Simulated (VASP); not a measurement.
Crystal: AgAu.

```xyz
2
Lattice="2.9180 0.0000 0.0000 0.0000 2.9180 0.0000 0.0000 0.0000 4.1895" Properties=species:S:1:pos:R:3 pbc="T T T"
Ag    0.0000    0.0000    0.0000
Au    1.4590    1.4590    2.0948
```

The cell was built by a generator and needn't be a form met in nature.

- Program: VASP 6.6.1
- Task: relaxation of cell and atoms
- Functional: r2SCAN
- Dispersion: rVV10
- Potentials or basis: VASP PAW PBE potentials, release 64 (Ag, Au)
- Cutoff: 600 eV
- k mesh: 9 × 9 × 6
- Occupations: methfessel-paxton, width 0.1 eV
- Spin: no spin polarisation

At the start: pressure -4.9 GPa; volume 17.84 Å³/atom.

**Question.** Where does the relaxation end?

**Answer.** Over 8 steps the energy falls by 11.2 meV/atom and the volume is 17.16 Å³/atom (-3.8 %); space group P4/mmm (No. 123, to 0.05 Å).

Step by step:
```
step  energy change (eV)  largest force (eV/Å)  pressure (GPa)  volume (Å³)
   1              0.0000                0.0000           -4.85        35.67
   2              0.0032                0.0000            6.36        32.95
   3             -0.0220                0.0000            0.01        34.31
   4             -0.0220                0.0000            0.13        34.28
   5             -0.0223                0.0000            0.12        34.28
   6             -0.0224                0.0000            0.12        34.29
   7             -0.0224                0.0000           -0.18        34.36
   8             -0.0224                0.0000            0.01        34.32
```

Final structure:
```
CELL_PARAMETERS angstrom
2.86943 0.00000 0.00000
0.00000 2.86943 0.00000
0.00000 0.00000 4.16781
ATOMIC_POSITIONS crystal
Ag 0.00000 0.00000 0.00000
Au 0.50000 0.50000 0.50000
```

The VASP run behind this (2 atoms in its input) took 8.4 min on one MPI rank of Intel Xeon Platinum 8488C (Sapphire Rapids). Command: `mpirun -np 1 vasp_std > vasp.out`. The host was shared, so the time is rough.
